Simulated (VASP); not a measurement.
Output of a VASP run:

**OUTCAR**
```
 ion  position               nearest neighbor table
   1  0.667  0.333  0.500-   4 1.90   4 1.90   4 1.90   3 1.92   2 3.09   2 3.09   2 3.09   2 3.09
                             2 3.09   2 3.09
   2  0.333  0.667  0.000-   3 1.82   3 1.82   4 1.91   3 2.09   1 3.09   1 3.09   1 3.09   1 3.09
                             1 3.09   1 3.09
   3  0.704  0.296  0.882-   2 1.82   2 1.82   1 1.92   2 2.09
   4  0.333  0.667  0.382-   1 1.90   1 1.90   1 1.90   2 1.91
  LATTYP: Found a hexagonal cell.
 ALAT       =     3.1301811388
 C/A-ratio  =     1.6010991160
 Subroutine PRICEL returns:
 Original cell was already a primitive cell.
 Subroutine GETGRP returns: Found  2 space group operations
The static configuration has the point symmetry C_1h.
The dynamic configuration has the point symmetry C_1h.
 Subroutine INISYM returns: Found  2 space group operations
 Subroutine IBZKPT returns following result:
 Found     78 irreducible k-points:

 Following reciprocal coordinates:
            Coordinates               Weight
  0.000000  0.000000  0.000000      1.000000
  0.125000  0.000000  0.000000      4.000000
 -0.125000  0.125000  0.000000      2.000000
  0.250000  0.000000  0.000000      4.000000
 -0.250000  0.250000  0.000000      2.000000
  0.375000  0.000000  0.000000      4.000000
 -0.375000  0.375000  0.000000      2.000000
  0.500000  0.000000  0.000000      2.000000
  0.500000  0.500000  0.000000      1.000000
  0.125000  0.125000  0.000000      2.000000
 -0.125000  0.250000  0.000000      4.000000
  0.250000  0.125000  0.000000      4.000000
 -0.125000  0.375000  0.000000      4.000000
 -0.375000  0.250000  0.000000      4.000000
  0.375000  0.125000  0.000000      4.000000
 -0.125000  0.500000  0.000000      4.000000
  0.500000  0.375000  0.000000      4.000000
  0.250000  0.250000  0.000000      2.000000
 -0.250000  0.500000  0.000000      4.000000
  0.375000  0.250000  0.000000      4.000000
  0.375000  0.375000  0.000000      2.000000
  0.000000  0.000000  0.250000      2.000000
  0.125000  0.000000  0.250000      4.000000
  0.000000  0.125000  0.250000      4.000000
 -0.125000  0.125000  0.250000      2.000000
  0.125000 -0.125000  0.250000      2.000000
  0.250000  0.000000  0.250000      4.000000
  0.000000  0.250000  0.250000      4.000000
 -0.250000  0.250000  0.250000      2.000000
  0.250000 -0.250000  0.250000      2.000000
  0.375000  0.000000  0.250000      4.000000
  0.000000  0.375000  0.250000      4.000000
 -0.375000  0.375000  0.250000      2.000000
  0.375000 -0.375000  0.250000      2.000000
  0.500000  0.000000  0.250000      4.000000
  0.500000  0.500000  0.250000      2.000000
  0.125000  0.125000  0.250000      4.000000
 -0.125000  0.250000  0.250000      4.000000
  0.125000 -0.250000  0.250000      4.000000
  0.250000  0.125000  0.250000      4.000000
   k-points           NKPTS =     78   k-points in BZ     NKDIM =     78   number of bands    NBANDS=     12
   number of dos      NEDOS =    301   number of ions     NIONS =      4
   total plane-waves  NPLWV =  31360
   dimension x,y,z NGX =    28 NGY =   28 NGZ =   40
   dimension x,y,z NGXF=    56 NGYF=   56 NGZF=   80
   ions per type =               2   2
   PREC   = accura    normal or accurate (medium, high low for compatibility)
   ISTART =      0    job   : 0-new  1-cont  2-samecut
   ICHARG =      2    charge: 1-file 2-atom 10-const
   ISPIN  =      1    spin polarized calculation?
   LNONCOLLINEAR =      F non collinear calculations
   LSORBIT =      F    spin-orbit coupling
   INIWAV =      1    electr: 0-lowe 1-rand  2-diag
   ENCUT  =  600.0 eV  44.10 Ry    6.64 a.u.   6.25  6.25 10.01*2*pi/ulx,y,z
   NELM   =    100;   NELMIN=  2; NELMDL= -5     # of ELM steps
   EDIFF  = 0.1E-06   stopping-criterion for ELM
   LREAL  =      F    real-space projection
   NLSPLINE    = F    spline interpolate recip. space projectors
   LMAXMIX     =    2 max onsite mixed and CHGCAR
...
```

**OSZICAR**
```
       N       E                     dE             d eps       ncg     rms          rms(c)
DAV:   1     0.603748127932E+02    0.60375E+02   -0.82642E+03  1872   0.134E+03
DAV:   2    -0.295182452458E+02   -0.89893E+02   -0.82850E+02  2780   0.247E+02
DAV:   3    -0.342949600095E+02   -0.47767E+01   -0.47534E+01  2476   0.619E+01
DAV:   4    -0.343376273622E+02   -0.42667E-01   -0.42655E-01  2140   0.668E+00
DAV:   5    -0.343382263037E+02   -0.59894E-03   -0.59890E-03  2420   0.792E-01    0.122E+01
DAV:   6    -0.295369483622E+02    0.48013E+01   -0.17267E+01  2296   0.334E+01    0.422E+00
DAV:   7    -0.295539675116E+02   -0.17019E-01   -0.65857E-01  2120   0.684E+00    0.287E+00
DAV:   8    -0.295443525355E+02    0.96150E-02   -0.78053E-02  2196   0.314E+00    0.472E-01
DAV:   9    -0.295399337864E+02    0.44187E-02   -0.18323E-02  2440   0.102E+00    0.243E-01
DAV:  10    -0.295404633792E+02   -0.52959E-03   -0.23036E-03  2248   0.390E-01    0.111E-01
DAV:  11    -0.295404005532E+02    0.62826E-04   -0.29291E-04  2228   0.148E-01    0.200E-02
DAV:  12    -0.295404044162E+02   -0.38630E-05   -0.91263E-06  2284   0.300E-02    0.676E-03
DAV:  13    -0.295404044206E+02   -0.43634E-08   -0.28322E-06  2172   0.154E-02    0.167E-03
DAV:  14    -0.295404044996E+02   -0.79022E-07   -0.36849E-07  2296   0.546E-03
   1 F= -.29540404E+02 E0= -.29540404E+02  d E =-.930969E-13
```

File OUTCAR:
```
------------------------ aborting loop because EDIFF is reached ----------------------------------------
  FORCE on cell =-STRESS in cart. coord.  units (eV):
  Direction    XX          YY          ZZ          XY          YZ          ZX
  --------------------------------------------------------------------------------------
  Total        2.4592449     -1.1308768      0.1726394      0.0000000     -0.5322088      0.0000000
  in kB       92.6520658    -42.6057895      6.5041907      0.0000000    -20.0509709      0.0000000
  external PRESSURE =      18.8501557 kB  Pullay stress =       0.0000000 kB
  volume of cell :       42.53
      direct lattice vectors                 reciprocal lattice vectors
     1.565090572 -2.710816383  0.000000000     0.319470329 -0.184446281  0.000000000
     1.565090572  2.710816383  0.000000000     0.319470329  0.184446281  0.000000000
     0.000000000  0.000000000  5.011730254     0.000000000  0.000000000  0.199531888
 POSITION                                       TOTAL-FORCE (eV/Angst)
 -----------------------------------------------------------------------------------
      1.56509     -0.90361      2.50611         0.000000     -0.301529      0.085335
      1.56509      0.90361      0.00025         0.000000     -1.765205      0.458750
      1.56509     -1.10361      4.42010         0.000000      2.175726     -0.523802
      1.56509      0.90361      1.91423         0.000000     -0.108992     -0.020283
 -----------------------------------------------------------------------------------
    total drift:                                0.000000      0.000043      0.000711
  FREE ENERGIE OF THE ION-ELECTRON SYSTEM (eV)
  ---------------------------------------------------
  free  energy   TOTEN  =       -29.5404044996 eV

  energy  without entropy=      -29.5404044996  energy(sigma->0) =      -29.54040450
```
(Selected blocks of OUTCAR.)

### POSCAR
```
AlN
1
    1.5650905720    -2.7108163832     0.0000000000
    1.5650905720     2.7108163832     0.0000000000
    0.0000000000     0.0000000000     5.0117302543
Al N
2 2
Direct
  0.6666670000   0.3333330000   0.5000492216
  0.3333330000   0.6666670000   0.0000492216
  0.7035562562   0.2964437438   0.8819507784
  0.3333330000   0.6666670000   0.3819507784
```

Task: Reconstruct the remaining input files.

Result: Several could match; the one computed here: the input of the run itself, PBE GGA, plane waves, VASP's PBE PAW potentials (set 64).

**KPOINTS**
```
Automatic mesh
0
Gamma
8 8 4
0 0 0
```

INCAR:
```
SYSTEM = AlN
LREAL = .FALSE.
SIGMA = 0.05   # width (eV)
PREC = Accurate
LWAVE = .FALSE.
ENCUT = 600   # plane-wave cut-off (eV)
GGA = PE
ISIF = 2
NELM = 100   # most electronic steps
EDIFF = 1E-7   # SCF stop (eV)
ALGO = Normal   # blocked Davidson
LASPH = .TRUE.
ISMEAR = 0   # Gaussian
LCHARG = .FALSE.
```

POTCAR, in this order: Al N (PBE.64 set). Program: vasp_std.

The compound is AlN in the wurtzite structure. This cell was strained or had an atom moved on purpose.
